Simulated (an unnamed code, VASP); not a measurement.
# C214N in two plane-wave programs, part 2 of 2

One calculation is typed for both programs; each brings its own data sets. How far apart do they land? The cell is taken from a series of runs on this material, whose earlier steps may have relaxed, scaled, displaced or heated it; both programs get it as it stands.

VASP 6.6.1 and the unnamed code.

So far: The starting structure; the unnamed code: single point, PBE.

## 3. VASP: single point, PBE

Level of this step: PBE, spin-polarised from a ferromagnetic start; plane waves and PAW (C, N) (VASP).

The same cell, functional, mesh and smearing now go to VASP, with its own data sets.

Lines of VASP's logs that name or quote its potential files are left out.

INCAR

```
SYSTEM = C214N
PREC = Accurate
ENCUT = 520
EDIFF = 1E-06
NELM = 200
ISMEAR = -1
SIGMA = 0.01
LREAL = Auto
ALGO = Normal
GGA = PE
NELECT = 862
NBANDS = 581
ISPIN = 2
MAGMOM = 0 0 0 0 0 -0 -0 -0 0 0 0 0 0 -0 -0 0 0 0 0 0 0 -0 -0 -0 0 0 0 0 0 -0 0 -0 0 0 0 0 -0 -0 -0 -0 0 0 0 0.02 0 -0 -0 -0 0 0 0 0 0 -0 -0 -0 0 0 0.02 0 0 -0 -0 -0 0 0 0 0 -0 0 -0 -0 0 0 0 0 0 0 -0 -0 0 0 0 0 -0 -0 -0 -0 0 0 0 0.02 0 -0 -0 -0 0 0 0 0 -0 -0 -0 -0 0.24 0.24 0.24 -0.01 -0.01 -0.01 0.01 0 0 0.01 -0 -0 -0 -0 0 0 0.02 0 0 -0 -0 -0 0.01 0 0.01 0 -0 -0 -0 -0 0.02 0 0 0 0 0 -0 -0 0 0 0 0 0 -0 -0 -0 0 0.02 0 0 0 -0 -0 -0 0 0 0 0 -0 -0 0 -0 0 0.02 0 0 0 -0 -0 -0 0.01 0.01 0 0 -0 -0 -0 -0 0.02 0 0 0 0 -0 0 -0 0 0 0 0 -0 -0 -0 0 0.02 0 0 0 0 -0 -0 0 0 0 0 0 -0 -0 -0 -0 -0
LORBIT = 11
LWAVE = .FALSE.
LCHARG = .FALSE.
ISIF = 2
NUPDOWN = 2
LASPH = .TRUE.
GGA_COMPAT = .FALSE.
```

POSCAR

```
C214N
1.0
   10.7146870783      0.0000000000      0.0000000000
    0.0000000000     10.7146870783      0.0000000000
    0.0000000000      0.0000000000     10.7146870783
C N
214 1
Direct
    0.0000781714      0.0000705547      0.9999553496
    0.9997781526      0.1666173309      0.1665020720
[... 9 atom lines left out ...]
    0.1658236860      0.1658139725      0.3329423974
[... 3 atom lines left out ...]
    0.2506186830      0.2506139067      0.4131752967
[... 10 atom lines left out ...]
    0.1658238107      0.3330580891      0.1657004571
[... 3 atom lines left out ...]
    0.2506179669      0.4132899905      0.2504975178
[... 3 atom lines left out ...]
    0.1683764238      0.3343717993      0.4986461402
    0.1683747506      0.4987627272      0.3342551713
    0.0839593433      0.4167719430      0.4166560712
[... 1 atom line left out ...]
    0.2516037398      0.4180867009      0.5823280144
    0.2516005892      0.5824464522      0.4179719616
[... 3 atom lines left out ...]
    0.1662265479      0.4999519804      0.6673585485
[... 14 atom lines left out ...]
    0.1662253433      0.6674751894      0.4998371482
[... 14 atom lines left out ...]
    0.3330651439      0.1658135747      0.1656990872
[... 3 atom lines left out ...]
    0.4132985221      0.2506092150      0.2504949029
[... 3 atom lines left out ...]
    0.3343772908      0.1683645954      0.4986484806
[... 1 atom line left out ...]
    0.4987686899      0.1683666849      0.3342575059
    0.4167780180      0.0839510214      0.4166570689
    0.4180941156      0.2515937157      0.5823314089
[... 1 atom line left out ...]
    0.5824503153      0.2515957688      0.4179720689
[... 3 atom lines left out ...]
    0.4999598010      0.1662172912      0.6673609519
[... 5 atom lines left out ...]
    0.3343777629      0.4987633705      0.1682514056
    0.4987679292      0.3343705829      0.1682516285
[... 1 atom line left out ...]
    0.4167775750      0.4167713701      0.0838369632
    0.4180931557      0.5824434896      0.2514815191
    0.5824516297      0.4180875444      0.2514786107
[... 1 atom line left out ...]
    0.3280645290      0.5069117840      0.5067943400
    0.5069169985      0.3280573437      0.5067963261
    0.5069158058      0.5069080886      0.3279437904
    0.4161606977      0.5830963127      0.5829807130
    0.5831040530      0.4161519829      0.5829827878
    0.5831029009      0.5830952938      0.4160374096
    0.3340475843      0.3340398168      0.6659211572
[... 2 atom lines left out ...]
    0.5000246424      0.5000172148      0.6662683751
    0.4169680892      0.4169607160      0.7496360611
[... 5 atom lines left out ...]
    0.4999588415      0.6674744045      0.1661040511
[... 5 atom lines left out ...]
    0.3340470168      0.6660364636      0.3339247812
[... 1 atom line left out ...]
    0.5000250196      0.6663831136      0.4999020989
[... 1 atom line left out ...]
    0.4169683354      0.7497513432      0.4168455155
[... 3 atom lines left out ...]
    0.3338854428      0.6677625116      0.6676473413
[... 16 atom lines left out ...]
    0.6674816062      0.1662186054      0.4998367249
[... 15 atom lines left out ...]
    0.6674823990      0.4999521779      0.1661027302
[... 6 atom lines left out ...]
    0.6660428895      0.3340397374      0.3339244657
    0.6663909232      0.5000171637      0.4999026914
[... 2 atom lines left out ...]
    0.7497583603      0.4169604899      0.4168454548
[... 3 atom lines left out ...]
    0.6677707050      0.3338775001      0.6676485679
[... 31 atom lines left out ...]
    0.3266040076      0.3265925494      0.3264783331
```

KPOINTS

```
Automatic mesh
0
Gamma
1 1 1
0 0 0
```

Potentials, in the order of the species: C and N (PBE family, release 64).

Started as:

```sh
> export OMP_NUM_THREADS=3
> mpirun -np 1 vasp_gam
```

The program printed:

```text
[banner, memory and clock lines left out]
running    1 mpi-ranks, on    1 nodes
[...]
Offloading initialized ...    1 GPUs detected
[...]
LDA part: xc-table for (Slater+PW92), standard interpolation
 POSCAR, INCAR and KPOINTS ok, starting setup
[...]
entering main loop
       N       E                     dE             d eps       ncg     rms          rms(c)
DAV:   1     0.618276882177E+04    0.61828E+04   -0.52519E+05  2324   0.155E+03
DAV:   2    -0.140727726238E+04   -0.75900E+04   -0.71109E+04  3062   0.353E+02
DAV:   3    -0.199025194654E+04   -0.58297E+03   -0.57641E+03  2928   0.930E+01
DAV:   4    -0.200394680973E+04   -0.13695E+02   -0.13627E+02  2896   0.156E+01
DAV:   5    -0.200432151576E+04   -0.37471E+00   -0.37391E+00  2912   0.239E+00BRMIX: very serious problems
 the old and the new charge density differ
 old charge density:   861.00000 new  862.00000
    0.577E+01
DAV:   6    -0.195230760819E+04    0.52014E+02   -0.38623E+01  2760   0.778E+00    0.343E+01
DAV:   7    -0.193507009338E+04    0.17238E+02   -0.46467E+01  2672   0.856E+00    0.808E+00
DAV:   8    -0.193537676417E+04   -0.30667E+00   -0.20618E+00  2912   0.186E+00    0.431E+00
DAV:   9    -0.193536633584E+04    0.10428E-01   -0.24367E-01  2856   0.830E-01    0.955E-01
[...]
DAV:  14    -0.193536604781E+04   -0.93984E-04   -0.78007E-05  2856   0.154E-02    0.163E-02
DAV:  15    -0.193536605739E+04   -0.95770E-05   -0.15416E-05  2832   0.613E-03    0.709E-03
DAV:  16    -0.193536605749E+04   -0.97720E-07   -0.21343E-06  2032   0.241E-03
   1 F= -.19353661E+04 E0= -.19353661E+04  d E =-.163614E-12  mag=     2.0000
```

Hardware: 1 × NVIDIA H100 80GB HBM3 (shared with other runs) with 1 MPI rank × 3 threads of AMD EPYC 7R13 (Zen 3), shared host.

From OUTCAR (step 3):

```text
 magnetization (x)
# of ion       s       p       d       tot
------------------------------------------
    1        0.000   0.000   0.000   0.000
    2        0.000  -0.000   0.000   0.000
    3        0.000  -0.000   0.000   0.000
    4        0.000  -0.000   0.000   0.000
    5       -0.000   0.000   0.000   0.000
    6       -0.000  -0.000   0.000  -0.000
[...]
213       -0.000  -0.000   0.000  -0.000
  214       -0.000  -0.000   0.000  -0.000
  215       -0.001   0.001   0.000  -0.001
--------------------------------------------------
tot          0.155   1.095   0.000   1.250
```

The run ends at a pressure of 2.76 GPa, with forces up to 0.42 eV/Å.

## 4. Comparison

Known differences besides the potentials themselves: VASP starts from the moments at which the unnamed code ended; the cutoff is 420 eV in the unnamed code and 520 eV in VASP (PREC = Accurate, projectors in real space); site moments are counted in spheres of each program's own size. Total energies have different zeros and are not compared.

Both answers:

| quantity | unnamed code | VASP | difference |
| --- | --- | --- | --- |
| total moment, fixed by the input (μB) | 2.00 | 2.00 | 0.00 |
| moment on C105 (μB) | 0.24 | 0.32 | -0.08 |
| moment on C106 (μB) | 0.24 | 0.32 | -0.08 |
| moment on C107 (μB) | 0.24 | 0.32 | -0.08 |

Forces on 7 of the 215 atoms, those with the largest forces and the largest differences (eV/Å; atoms numbered as in POSCAR):

| atom | unnamed code x, y, z | VASP x, y, z |
| --- | --- | --- |
| C16 | -0.008, -0.008, -0.138 | -0.003, -0.003, -0.109 |
| C31 | -0.008, -0.138, -0.008 | -0.003, -0.109, -0.003 |
| C78 | -0.138, -0.008, -0.008 | -0.109, -0.003, -0.003 |
| C105 | 0.403, -0.055, -0.055 | 0.408, -0.071, -0.071 |
| C106 | -0.055, 0.403, -0.055 | -0.071, 0.408, -0.071 |
| C107 | -0.055, -0.055, 0.403 | -0.071, -0.071, 0.408 |
| N215 | -0.134, -0.134, -0.134 | -0.135, -0.135, -0.135 |

The forces differ by 4.3 meV/Å r.m.s., which is 12.6 % of the r.m.s. force of 0.034 eV/Å (both taken over all components). The cell carries a charge of -1 e against a uniform background, so its pressure also hangs on how the neutralising background is counted, and in a defect's cell a gap may be the spacing between its levels.

## 5. What came out

- r.m.s. force difference (single point, PBE): 4.3 meV/Å

The r.m.s. force difference is 4.3 meV/Å (single point, PBE), within the 12 meV/Å picked in this series as the mark of a large difference. Such differences can come from data sets, numerical settings and the points named under the comparisons, not from the functional's error against experiment.

[Lines on the potential files, build, host, timing and source positions are cut from VASP's logs without a mark.]

[Logs are printed without paths, hosts, clocks, repeated set-up lines and the standing remarks that a program may print on its own settings, such as how far it seeks lower states.]

[Hosts, paths, dates, database ids (printed as entryN), source tags and the programs' standing remarks are cut or masked in the printed files.]

[VASP runs that did not converge can be left out without a line of their own.]
